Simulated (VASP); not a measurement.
# TePtS in VASP: further runs

Runs on TePtS. Level: PBE+D3(BJ). Tasks: single point.

Everything below comes from runs of VASP 6.6.1. Logs are shortened: lines on timing, memory, paths and dates and some standing lists are left out, and cuts for length are marked.

## (1) The cell of the first run

The cell holds a slab with vacuum, 6 atoms: a = 3.764 Å, b = 3.764 Å, c = 22.824 Å, α = 90.00°, β = 90.00°, γ = 120.00°.

The cell was built by a generator and needn't be a form met in nature.

## (2) Single point, PBE+D3(BJ) (upper layer slid by (0/6, 1/6) of the cell)

File INCAR:

```
  ALGO = Fast
  DIPOL = 0.5 0.5 0.386
  EDIFF = 1E-6
  ENCUT = 520
  GGA = PE
  IDIPOL = 3
  ISIF = 2
  ISMEAR = 0
  IVDW = 12
  LASPH = True
  LCHARG = False
  LDIPOL = True
  LREAL = False
  LWAVE = False
  NBANDS = 31
  NELM = 100
  PREC = Accurate
  SIGMA = 0.05
```

File KPOINTS:

```
k-points
0
Gamma
  9 9 1
```

File POSCAR:

```
TePtS
1.0
    3.7641803022      0.0000000000      0.0000000000
   -1.8820901511      3.2598757661      0.0000000000
    0.0000000000      0.0000000000     22.8243714667
Pt S Te
2 2 2
Direct
    0.0000000000      0.0000000000      0.2611779370
    0.0000000000      0.1666666667      0.5105572888
    0.3333333333      0.6666666667      0.3137955297
    0.3333333333      0.8333333333      0.4579396961
    0.6666666667      0.3333333333      0.1971576745
    0.6666666667      0.5000000000      0.5745775513
```

Potentials or basis: VASP PAW PBE potentials, release 64 (Pt, S, Te).

Command:

```console
$ cat potpaw_PBE.64/Pt/POTCAR potpaw_PBE.64/S/POTCAR potpaw_PBE.64/Te/POTCAR > POTCAR
$ mpirun -np 1 vasp_std > vasp.out
```

OUTCAR:

```text
EDIFF = 1E-6
   ENCUT = 520
   GGA = PE
   ISIF = 2
   ISMEAR = 0
   IVDW = 12
   LASPH = True
   LREAL = False
   NELM = 100
   PREC = Accurate
 IVDW          = 12

 ion  position               nearest neighbor table
   1  0.000  0.000  0.261-   3 2.48   3 2.48   3 2.48   5 2.62   5 2.62   5 2.62
   2  0.000  0.167  0.511-   4 2.48   4 2.48   4 2.48   6 2.62   6 2.62   6 2.62
   3  0.333  0.667  0.314-   1 2.48   1 2.48   1 2.48
   4  0.333  0.833  0.458-   2 2.48   2 2.48   2 2.48
   5  0.667  0.333  0.197-   1 2.62   1 2.62   1 2.62
   6  0.667  0.500  0.575-   2 2.62   2 2.62   2 2.62

  LATTYP: Found a hexagonal cell.
 ALAT       =     3.7641803022
 C/A-ratio  =     6.0635701891

  Lattice vectors:

 A1 = (   3.7641803022,   0.0000000000,   0.0000000000)
 A2 = (  -1.8820901511,   3.2598757661,   0.0000000000)
 A3 = (   0.0000000000,   0.0000000000,  22.8243714667)

Analysis of symmetry for initial positions (statically):
=====================================================================
 Subroutine PRICEL returns:
 Original cell was already a primitive cell.

 Routine SETGRP: Setting up the symmetry group for a
 hexagonal supercell.

 Subroutine GETGRP returns: Found  2 space group operations
 (whereof  1 operations were pure point group operations)
 out of a pool of 24 trial point group operations.

The static configuration has the point symmetry C_1 .
 The point group associated with its full space group is C_2 .

Analysis of symmetry for dynamics (positions and initial velocities):
=====================================================================
 Subroutine PRICEL returns:
 Original cell was already a primitive cell.

 Routine SETGRP: Setting up the symmetry group for a
 hexagonal supercell.

 Subroutine GETGRP returns: Found  2 space group operations
 (whereof  1 operations were pure point group operations)
 out of a pool of 24 trial point group operations.

The dynamic configuration has the point symmetry C_1 .
 The point group associated with its full space group is C_2 .

 Subroutine INISYM returns: Found  2 space group operations
 (whereof  1 operations are pure point group operations),
 and found     1 'primitive' translations

----------------------------------------------------------------------------------------

                                     Primitive cell

  volume of cell :     280.0724

  direct lattice vectors                    reciprocal lattice vectors
     3.764180302  0.000000000  0.000000000     0.265662088  0.153380078  0.000000000
    -1.882090151  3.259875766  0.000000000     0.000000000  0.306760156  0.000000000
     0.000000000  0.000000000 22.824371467     0.000000000  0.000000000  0.043812817

  length of vectors
     3.764180302  3.764180302 22.824371467     0.306760156  0.306760156  0.043812817

  position of ions in fractional coordinates (direct lattice)
     0.000000000  0.000000000  0.261177937
     0.000000000  0.166666667  0.510557289
     0.333333333  0.666666667  0.313795530
     0.333333333  0.833333333  0.457939696
     0.666666667  0.333333333  0.197157674
     0.666666667  0.500000000  0.574577551

  ion indices of the primitive-cell ions
   primitive index   ion index
                 1           1
                 2           2
                 3           3
                 4           4
                 5           5
                 6           6

----------------------------------------------------------------------------------------

 KPOINTS: k-points

Automatic generation of k-mesh.
 Grid dimensions read from file:
 generate k-points for:    9    9    1

 Generating k-lattice:

  Cartesian coordinates                     Fractional coordinates (reciprocal lattice)
     0.029518010  0.017042231  0.000000000     0.111111111  0.000000000  0.000000000
     0.000000000  0.034084462  0.000000000     0.000000000  0.111111111  0.000000000
     0.000000000  0.000000000  0.043812817     0.000000000  0.000000000  1.000000000

  Length of vectors
     0.034084462  0.034084462  0.043812817

  Shift w.r.t. Gamma in fractional coordinates (k-lattice)
     0.000000000  0.000000000  0.000000000

 Subroutine IBZKPT returns following result:
 ===========================================

 Found     25 irreducible k-points:

 Following reciprocal coordinates:
            Coordinates               Weight
  0.000000  0.000000  0.000000      1.000000
  0.111111  0.000000  0.000000      2.000000
  0.000000  0.111111  0.000000      4.000000
  0.222222  0.000000  0.000000      2.000000
  0.000000  0.222222  0.000000      4.000000
  0.333333  0.000000  0.000000      2.000000
[... 16 lines left out ...]
 -0.222222 -0.444444  0.000000      4.000000
  0.444444  0.333333  0.000000      4.000000
   k-points           NKPTS =     25   k-points in BZ     NKDIM =     25   number of bands    NBANDS=     31
   number of dos      NEDOS =    301   number of ions     NIONS =      6
   total plane-waves  NPLWV = 141120
   dimension x,y,z NGX =    28 NGY =   28 NGZ =  180
   dimension x,y,z NGXF=    56 NGYF=   56 NGZF=  360
   ions per type =               2   2   2
   NGX,Y,Z   is equivalent  to a cutoff of  12.37, 12.37, 13.11 a.u.
   NGXF,Y,Z  is equivalent  to a cutoff of  24.73, 24.73, 26.22 a.u.
 SYSTEM =  unknown system
   PREC   = accura    normal or accurate (medium, high low for compatibility)
   ISTART =      0    job   : 0-new  1-cont  2-samecut
   ICHARG =      2    charge: 1-file 2-atom 10-const
   ISPIN  =      1    spin polarized calculation?
   LNONCOLLINEAR =      F non collinear calculations
   LSORBIT =      F    spin-orbit coupling
   LASPH  =      T    aspherical Exc in radial PAW
   ENCUT  =  520.0 eV  38.22 Ry    6.18 a.u.   7.00  7.00 42.44*2*pi/ulx,y,z
   NELM   =    100;   NELMIN=  2; NELMDL= -5     # of ELM steps
   EDIFF  = 0.1E-05   stopping-criterion for ELM
   LREAL  =      F    real-space projection
   EDIFFG = 0.1E-04   stopping-criterion for IOM
   NSW    =      0    number of steps for IOM
   IBRION =     -1    ionic relax: 0-MD 1-quasi-New 2-CG
   NFREE  =      0    steps in history (QN), initial steepest desc. (CG)
   ISIF   =      2    stress and relaxation
   ISYM   =      2    0-nonsym 1-usesym 2-fastsym
   POTIM  = 0.5000    time-step for ionic-motion
   TEBEG  =    0.0;   TEEND  =   0.0 temperature during run
   PSTRESS=    0.0 pullay stress
   NELECT =      44.0000    total number of electrons
   NUPDOWN=      -1.0000    fix difference up-down
   EMIN   =  10.00;   EMAX   =-10.00  energy-range for DOS
   EFERMI =   0.00;   METHOD = LEGACY
   ISMEAR =     0;   SIGMA  =   0.05  broadening in eV -4-tet -1-fermi 0-gaus
   EFERMI_NEDOS =   21; number of points for ismear=-14 and -15
   IALGO  =     68    algorithm
   IMIX   =      4    mixing-type and parameters
     AMIX     =   0.40;   BMIX     =  1.00
     AMIX_MAG =   1.60;   BMIX_MAG =  1.00
  volume/ion in A,a.u.               =      46.68       315.00
  Fermi-wavevector in a.u.,A,eV,Ry     =   0.883356  1.669300 10.616862  0.780317
  Thomas-Fermi vector in A             =   2.004111
   LORBIT       =      0    0 simple, 1 ext, 2 COOP (PROOUT), +10 PAW based schemes
   GGA     = PE    functional components
   LHFCALC =     F    Hartree Fock is set to
   AEXX    =    0.0000 exact exchange contribution
   IVDW    =    12    specifies the selected vdW correction
   LEPSILON=     F    determine dielectric tensor
   LRPA    =     F    only Hartree local field effects (RPA)
 non-spin polarized calculation
 RMM-DIIS sequential band-by-band and
 Gauss-broadening in eV      SIGMA  =   0.05
  energy-cutoff  :      520.00
  volume of cell :      280.07
 maximum number of plane-waves:      7573
   NGX = 13   NGY = 13   NGZ = 85

 dipolmoment           0.000000      0.000000      0.000001 electrons x Angstroem

 number of electron      43.9999997 magnetization

 dipolmoment           0.000000      0.000000     -0.000007 electrons x Angstroem

 Free energy of the ion-electron system (eV)
  ---------------------------------------------------
  ext. energy  EPLUGINS =         0.00000000
  ---------------------------------------------------
  free energy    TOTEN  =       -28.33994511 eV

  energy without entropy =      -28.33989226  energy(sigma->0) =      -28.33991869

 E-fermi :   1.2951     XC(G=0):  -5.5915

 val. band max:        1.1928951047   @ k =   0.1111   0.1111   0.0000
 cond. band min:       1.3862569082   @ k =   0.3333   0.3333   0.0000
 fundamental gap:      0.1933618035
 Fermi energy:         1.2950502244

 k-point     1 :       0.0000    0.0000    0.0000
  band No.  band energies     occupation
      1     -12.8474      2.00000
      2     -12.7569      2.00000
      3     -10.8396      2.00000
      4     -10.7135      2.00000
      5      -4.6983      2.00000
      6      -4.5414      2.00000
[... 23 lines left out ...]
     30       5.9127      0.00000
     31       6.3482      0.00000

 k-point     2 :       0.1111    0.0000    0.0000
  band No.  band energies     occupation
      1     -12.7151      2.00000
      2     -12.6200      2.00000
      3     -10.8260      2.00000
      4     -10.7099      2.00000
      5      -4.6571      2.00000
      6      -4.6222      2.00000
[... 23 lines left out ...]
     30       6.3472      0.00000
     31       6.7532      0.00000

 k-point     3 :       0.0000    0.1111    0.0000
  band No.  band energies     occupation
      1     -12.7150      2.00000
      2     -12.6201      2.00000
      3     -10.8257      2.00000
      4     -10.7101      2.00000
      5      -4.6569      2.00000
      6      -4.6226      2.00000
[... 23 lines left out ...]
     30       6.3558      0.00000
     31       6.7439      0.00000

 k-point     4 :       0.2222    0.0000    0.0000
  band No.  band energies     occupation
      1     -12.3571      2.00000
      2     -12.2460      2.00000
      3     -10.7788      2.00000
      4     -10.6923      2.00000
      5      -4.6560      2.00000
      6      -4.6169      2.00000
[... 23 lines left out ...]
     30       6.0659      0.00000
     31       6.6767      0.00000

 k-point     5 :       0.0000    0.2222    0.0000
  band No.  band energies     occupation
      1     -12.3563      2.00000
      2     -12.2467      2.00000
      3     -10.7780      2.00000
      4     -10.6931      2.00000
      5      -4.6552      2.00000
      6      -4.6190      2.00000
[... 23 lines left out ...]
     30       6.0720      0.00000
     31       6.6801      0.00000
[... 542 lines left out ...]
     30       6.8730      0.00000
     31       7.4607      0.00000

 k-point    22 :       0.3333    0.2222    0.0000
  band No.  band energies     occupation
      1     -11.5528      2.00000
      2     -11.3853      2.00000
      3     -10.3618      2.00000
      4     -10.3604      2.00000
      5      -5.1435      2.00000
      6      -5.0939      2.00000
[... 23 lines left out ...]
     30       7.6403      0.00000
     31       7.9731      0.00000

 k-point    23 :      -0.2222   -0.4444    0.0000
  band No.  band energies     occupation
      1     -11.5498      2.00000
      2     -11.3882      2.00000
      3     -10.3618      2.00000
      4     -10.3603      2.00000
      5      -5.1440      2.00000
      6      -5.0940      2.00000
[... 23 lines left out ...]
     30       7.6413      0.00000
     31       7.9834      0.00000

 k-point    24 :       0.4444    0.3333    0.0000
  band No.  band energies     occupation
      1     -11.5509      2.00000
      2     -11.3871      2.00000
      3     -10.3618      2.00000
      4     -10.3604      2.00000
      5      -5.1429      2.00000
      6      -5.0948      2.00000
[... 23 lines left out ...]
     30       7.6482      0.00000
     31       7.9880      0.00000

 [... further k-points ...]

------------------------ aborting loop because EDIFF is reached ----------------------------------------

 vacuum level on the upper side and lower side of the slab       (xc-potential included)        -0.179        -0.177

 Edisp (eV)   -2.13026

 E8    (eV) :    -0.9449

  FORCE on cell =-STRESS in cart. coord.  units (eV):
  Direction    XX          YY          ZZ          XY          YZ          ZX
  --------------------------------------------------------------------------------------
  -------------------------------------------------------------------------------------
  Total      -0.30633    -0.28025    -0.37970    -0.02258     0.19977    -0.11533
  in kB      -1.75237    -1.60321    -2.17211    -0.12918     1.14278    -0.65978
  external pressure =       -1.84 kB  Pullay stress =        0.00 kB

 VOLUME and BASIS-vectors are now :
 -----------------------------------------------------------------------------
  energy-cutoff  :      520.00
  volume of cell :      280.07
      direct lattice vectors                 reciprocal lattice vectors
     3.764180302  0.000000000  0.000000000     0.265662088  0.153380078  0.000000000
    -1.882090151  3.259875766  0.000000000     0.000000000  0.306760156  0.000000000
     0.000000000  0.000000000 22.824371467     0.000000000  0.000000000  0.043812817

 POSITION                                       TOTAL-FORCE (eV/Angst)
 -----------------------------------------------------------------------------------
      0.00000      0.00000      5.96122        -0.009181      0.025612      0.067208
     -0.31368      0.54331     11.65315         0.017590     -0.020757     -0.067208
     -0.00000      2.17325      7.16219         0.029217     -0.055083     -0.077153
     -0.31368      2.71656     10.45219        -0.033095      0.052844      0.077153
      1.88209      1.08663      4.50000         0.008129     -0.019310      0.021338
      1.56841      1.62994     13.11437        -0.012659      0.016695     -0.021338
 -----------------------------------------------------------------------------------
    total drift:                                0.000202      0.000112     -0.000189

  FREE ENERGIE OF THE ION-ELECTRON SYSTEM (eV)
  ---------------------------------------------------
  free  energy   TOTEN  =       -30.4702008192 eV

  energy  without entropy=      -30.4701479685  energy(sigma->0) =      -30.47017439

 vacuum level on the upper side and lower side of the slab         5.239         5.240
```

Run time: 6.3 min. Hardware: 1 thread of AMD EPYC 7R13 (Zen 3), shared host; peak memory 0.46 GiB.

Results:

```yaml
Free_energy: -30.4702 eV
Largest_force: 0.099 eV/Å
Band_gap_on_the_k_mesh: 0.19 eV, indirect (least direct gap 0.75 eV)
Dispersion_energy_per_atom: -0.355 eV
```

Forces in eV/Å, atoms in the order of the input:
```
Pt  -0.009  0.026  0.067
Pt   0.018 -0.021 -0.067
S    0.029 -0.055 -0.077
S   -0.033  0.053  0.077
Te   0.008 -0.019  0.021
Te  -0.013  0.017 -0.021
```

Levels at points of the mesh, in eV from the valence-band top:
```tsv
k point	band 18	band 19	band 20	band 21	band 22	band 23	band 24	band 25	band 26	band 27
(0.00, 0.00, 0.00)	-0.63	-0.63	-0.55	-0.53	-0.37	2.33	2.35	2.39	2.41	3.30
```

Caveat: spin-orbit coupling is left out, which moves the levels of the heavy elements.

(Part 1 of 2 ends here.)
